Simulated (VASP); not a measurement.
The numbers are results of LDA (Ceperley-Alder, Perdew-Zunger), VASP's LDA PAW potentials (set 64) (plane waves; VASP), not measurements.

A VASP calculation is set up with these files.

KPOINTS:
```
Automatic
0
Gamma
5 5 5
0 0 0
```

POSCAR:
```
Ga2O3
1.0
  4.6750867536  -2.4798507505  -0.0024350055
  4.6750867536   2.4798507505  -0.0024350055
  3.3618065931   0.0000000000   4.0870968293
Ga O
4 6
direct
  0.8551753822   0.8551753822   0.8551753822
  0.3551753822   0.3551753822   0.3551753822
  0.1448246178   0.1448246178   0.1448246178
  0.6448246178   0.6448246178   0.6448246178
  0.4469799566   0.0530200434   0.7500000000
  0.0530200434   0.7500000000   0.4469799566
  0.5530200434   0.9469799566   0.2500000000
  0.2500000000   0.5530200434   0.9469799566
  0.9469799566   0.2500000000   0.5530200434
  0.7500000000   0.4469799566   0.0530200434
```

INCAR:
```
SYSTEM=Ga2O3
PREC=Accurate; ENCUT=520; LREAL=.FALSE.
LASPH=.TRUE.
EDIFF=1E-6; NELM=100; ALGO=Normal
LMAXMIX=4
ISMEAR=0; SIGMA=0.05
IBRION=2; NSW=60; ISIF=3
EDIFFG=-0.02
LWAVE=.FALSE.; LCHARG=.FALSE.
```

POTCAR, in this order: Ga_d O (LDA.64 set). Program: vasp_std.

The resulting files:

### OUTCAR
```
 ion  position               nearest neighbor table
   1  0.855  0.855  0.855-   9 1.92   7 1.92   8 1.92  10 2.06   6 2.06   5 2.06   4 2.81
   2  0.355  0.355  0.355-  10 1.92   5 1.92   6 1.92   9 2.06   8 2.06   7 2.06   3 2.81
   3  0.145  0.145  0.145-   6 1.92   5 1.92  10 1.92   8 2.06   9 2.06   7 2.06   2 2.81
   4  0.645  0.645  0.645-   8 1.92   7 1.92   9 1.92   6 2.06  10 2.06   5 2.06   1 2.81
   5  0.447  0.053  0.750-   2 1.92   3 1.92   1 2.06   4 2.06
   6  0.053  0.750  0.447-   3 1.92   2 1.92   4 2.06   1 2.06
   7  0.553  0.947  0.250-   1 1.92   4 1.92   3 2.06   2 2.06
   8  0.250  0.553  0.947-   4 1.92   1 1.92   3 2.06   2 2.06
   9  0.947  0.250  0.553-   1 1.92   4 1.92   2 2.06   3 2.06
  10  0.750  0.447  0.053-   2 1.92   3 1.92   1 2.06   4 2.06
  LATTYP: Found a trigonal (rhomboedric) cell.
 ALAT       =     5.2920791592
 COS(alpha) =     0.5608342937
 Subroutine PRICEL returns:
 Original cell was already a primitive cell.
 Subroutine GETGRP returns: Found 12 space group operations
The static configuration has the point symmetry S_6 .
 The point group associated with its full space group is D_3d.
The dynamic configuration has the point symmetry S_6 .
 Subroutine INISYM returns: Found 12 space group operations
 Subroutine IBZKPT returns following result:
 Found     19 irreducible k-points:

 Following reciprocal coordinates:
...
```

### OSZICAR
```
       N       E                     dE             d eps       ncg     rms          rms(c)
DAV:   1     0.121167256466E+04    0.12117E+04   -0.40650E+04  2256   0.320E+03
DAV:   2     0.183703117463E+03   -0.10280E+04   -0.98511E+03  2072   0.824E+02
DAV:   3    -0.571604098418E+02   -0.24086E+03   -0.23473E+03  2300   0.266E+02
DAV:   4    -0.760286295955E+02   -0.18868E+02   -0.18692E+02  2492   0.806E+01
DAV:   5    -0.767060638368E+02   -0.67743E+00   -0.67565E+00  2608   0.154E+01    0.166E+01
DAV:   6    -0.683682292795E+02    0.83378E+01   -0.32507E+01  3680   0.638E+01    0.457E+00
DAV:   7    -0.683970362746E+02   -0.28807E-01   -0.28185E+00  2156   0.989E+00    0.308E+00
DAV:   8    -0.682951572349E+02    0.10188E+00   -0.47921E-01  2856   0.532E+00    0.112E+00
DAV:   9    -0.682702407183E+02    0.24917E-01   -0.16407E-01  3144   0.463E+00    0.152E-01
DAV:  10    -0.682706387495E+02   -0.39803E-03   -0.10368E-02  2836   0.103E+00    0.521E-02
DAV:  11    -0.682706420815E+02   -0.33320E-05   -0.12359E-03  2544   0.445E-01    0.136E-02
DAV:  12    -0.682706596839E+02   -0.17602E-04   -0.20311E-04  2492   0.115E-01    0.116E-02
DAV:  13    -0.682706590048E+02    0.67916E-06   -0.15613E-05  2828   0.239E-02    0.220E-03
DAV:  14    -0.682706590527E+02   -0.47899E-07   -0.11255E-06  1380   0.700E-03
   1 F= -.68270659E+02 E0= -.68270659E+02  d E =-.682707E+02
       N       E                     dE             d eps       ncg     rms          rms(c)
DAV:   1    -0.682746413388E+02   -0.39823E-02   -0.26516E-01  2972   0.413E+00    0.423E-01
DAV:   2    -0.682721672947E+02    0.24740E-02   -0.16060E-02  2768   0.121E+00    0.187E-01
DAV:   3    -0.682714607786E+02    0.70652E-03   -0.29810E-03  3332   0.517E-01    0.593E-02
DAV:   4    -0.682713863881E+02    0.74390E-04   -0.65491E-04  2984   0.178E-01    0.304E-02
DAV:   5    -0.682713605881E+02    0.25800E-04   -0.68312E-05  2416   0.559E-02    0.504E-03
DAV:   6    -0.682713600264E+02    0.56172E-06   -0.12857E-05  2284   0.353E-02    0.300E-03
DAV:   7    -0.682713599201E+02    0.10633E-06   -0.69333E-07  1204   0.120E-02
   2 F= -.68271360E+02 E0= -.68271360E+02  d E =-.700867E-03
       N       E                     dE             d eps       ncg     rms          rms(c)
DAV:   1    -0.682713654198E+02   -0.53934E-05   -0.51548E-04  2956   0.183E-01    0.186E-02
DAV:   2    -0.682713607498E+02    0.46701E-05   -0.31378E-05  2712   0.533E-02    0.828E-03
DAV:   3    -0.682713592397E+02    0.15101E-05   -0.46027E-06  2032   0.230E-02    0.207E-03
DAV:   4    -0.682713591195E+02    0.12019E-06   -0.11950E-06  1140   0.861E-03
   3 F= -.68271359E+02 E0= -.68271359E+02  d E =-.700067E-03
       N       E                     dE             d eps       ncg     rms          rms(c)
DAV:   1    -0.682724968351E+02   -0.11376E-02   -0.24168E-01  2564   0.311E+00    0.262E-01
DAV:   2    -0.682721705784E+02    0.32626E-03   -0.11928E-02  2756   0.995E-01    0.121E-01
DAV:   3    -0.682719235689E+02    0.24701E-03   -0.16794E-03  3056   0.298E-01    0.421E-02
DAV:   4    -0.682719059276E+02    0.17641E-04   -0.18472E-04  2276   0.909E-02    0.272E-02
DAV:   5    -0.682718816541E+02    0.24273E-04   -0.61211E-05  3448   0.948E-02    0.489E-03
DAV:   6    -0.682718816912E+02   -0.37069E-07   -0.11281E-05  2176   0.296E-02    0.266E-03
DAV:   7    -0.682718814423E+02    0.24882E-06   -0.10670E-06  1176   0.121E-02
   4 F= -.68271881E+02 E0= -.68271881E+02  d E =-.522323E-03
```

**OUTCAR**
```
------------------------ aborting loop because EDIFF is reached ----------------------------------------
  FORCE on cell =-STRESS in cart. coord.  units (eV):
  Direction    XX          YY          ZZ          XY          YZ          ZX
  --------------------------------------------------------------------------------------
  Total       -0.0941685      0.0317907      0.0188011      0.0000000      0.0000000     -0.0404496
  in kB       -1.5898737      0.5367323      0.3174240      0.0000000      0.0000000     -0.6829217
  external PRESSURE =      -0.2452391 kB  Pullay stress =       0.0000000 kB
  volume of cell :       94.90
      direct lattice vectors                 reciprocal lattice vectors
     4.673534418 -2.481556738 -0.003968004     0.106910826 -0.201486427 -0.087846828
     4.673534418  2.481556738 -0.003968004     0.106910826  0.201486427 -0.087846828
     3.359350800 -0.000000000  4.088377182     0.000207526  0.000000000  0.244425307
 POSITION                                       TOTAL-FORCE (eV/Angst)
 -----------------------------------------------------------------------------------
     10.87253     -0.00000      3.49152        -0.000054      0.000000     -0.000017
      4.51932     -0.00000      1.45130        -0.000054      0.000000     -0.000017
      1.83389     -0.00000      0.58892         0.000054      0.000000      0.000017
      8.18710     -0.00000      2.62914         0.000054     -0.000000      0.000017
      4.85628     -0.97985      3.06430        -0.000000     -0.003143      0.000000
      5.25392      1.73070      1.82606        -0.000832      0.001572      0.002592
      7.85014      0.97985      1.01614        -0.000000      0.003143      0.000000
      6.93359      0.75086      3.87025        -0.000832     -0.001572      0.002592
      7.45250     -1.73070      2.25438         0.000832     -0.001572     -0.002592
      5.77283     -0.75086      0.21019         0.000832      0.001572     -0.002592
 -----------------------------------------------------------------------------------
    total drift:                                0.000000      0.000000      0.000000
  FREE ENERGIE OF THE ION-ELECTRON SYSTEM (eV)
  ---------------------------------------------------
  free  energy   TOTEN  =       -68.2718814423 eV

  energy  without entropy=      -68.2718814423  energy(sigma->0) =      -68.27188144

 reached required accuracy - stopping structural energy minimisation
```
(Selected blocks of OUTCAR.)

CONTCAR:
```
Ga2O3
   1.00000000000000
     4.6735344183465433   -2.4815567384124182   -0.0039680035446800
     4.6735344183465433    2.4815567384124182   -0.0039680035446800
     3.3593508002393024   -0.0000000000000000    4.0883771821399417
  Ga              O
     4     6
Direct
     0.8556724350423861    0.8556724350423861    0.8556724350423343
     0.3556724350423862    0.3556724350423862    0.3556724350423343
     0.1443275649576138    0.1443275649576138    0.1443275649576658
     0.6443275649576139    0.6443275649576139    0.6443275649576657
     0.4474255975567918    0.0525744024432082    0.7500000000000000
     0.0525744024431965    0.7499999999999883    0.4474255975568104
     0.5525744024432082    0.9474255975567918    0.2500000000000000
     0.2499999999999883    0.5525744024431964    0.9474255975568104
     0.9474255975568036    0.2500000000000117    0.5525744024431896
     0.7500000000000117    0.4474255975568035    0.0525744024431896
```

The compound is Ga2O3 in the corundum structure, the metastable α form; monoclinic β is stable. This run relaxes it. Symmetry was kept, so distortions that lower it aren't found. The start is the result of an earlier pass.
